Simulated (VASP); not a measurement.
Here is a VASP 6.6.1 calculation.

File INCAR:

```
PREC = Accurate ; ENCUT = 520
EDIFF = 1E-7 ; ISMEAR = 0
SIGMA = 0.1 ; LREAL = F
LASPH = T ; NELM = 60
ALGO = Normal ; ISIF = 2
LWAVE = F ; LCHARG = F
GGA = PE ; NBANDS = 26
```

The input KPOINTS:

```
regular mesh
0
Gamma
  6 6 4
```

File POSCAR:

```
KSi2
1.0
   -1.9706273726     -3.4128421757     -0.0003118599
   -0.0086361521      2.2796695988     -5.9567991576
    5.8946035074     -3.4028018627      0.0148786616
K Si
2 4
Direct
    0.5066460306      0.0132509445      0.5006743942
    0.0072439544      0.0136062454      0.0004203435
    0.7181088621      0.4361119468      0.9064729450
    0.2174571260      0.4351099918      0.4059345260
    0.2748790679      0.5499929865      0.7596324486
    0.7755649592      0.5517278851      0.2601653429
```

Potentials or basis: VASP PAW PBE potentials, release 64 (K_sv, Si).

Run with:

```bash
$ cat potpaw_PBE.64/K_sv/POTCAR potpaw_PBE.64/Si/POTCAR > POTCAR
$ mpirun -np 1 vasp_std > vasp.out
```

**Question.** Estimate the band gap on the k mesh.

**Answer.** Zero (bands 17 and 18 overlap by 1.58 eV).

**Question.** Predict the largest force.

**Answer.** 0.016 eV/Å.

Forces on the atoms (eV/Å):
```
K   -0.002  0.001  0.003
K    0.001  0.001  0.004
Si   0.002  0.005 -0.004
Si  -0.006  0.011 -0.009
Si  -0.002 -0.006 -0.001
Si   0.007 -0.013  0.006
```

The PBE single point behind this (6 atoms in its input) took 10 min (wall time) on one MPI rank of Intel Xeon 8259CL. The host was shared with other jobs, which can slow a run.
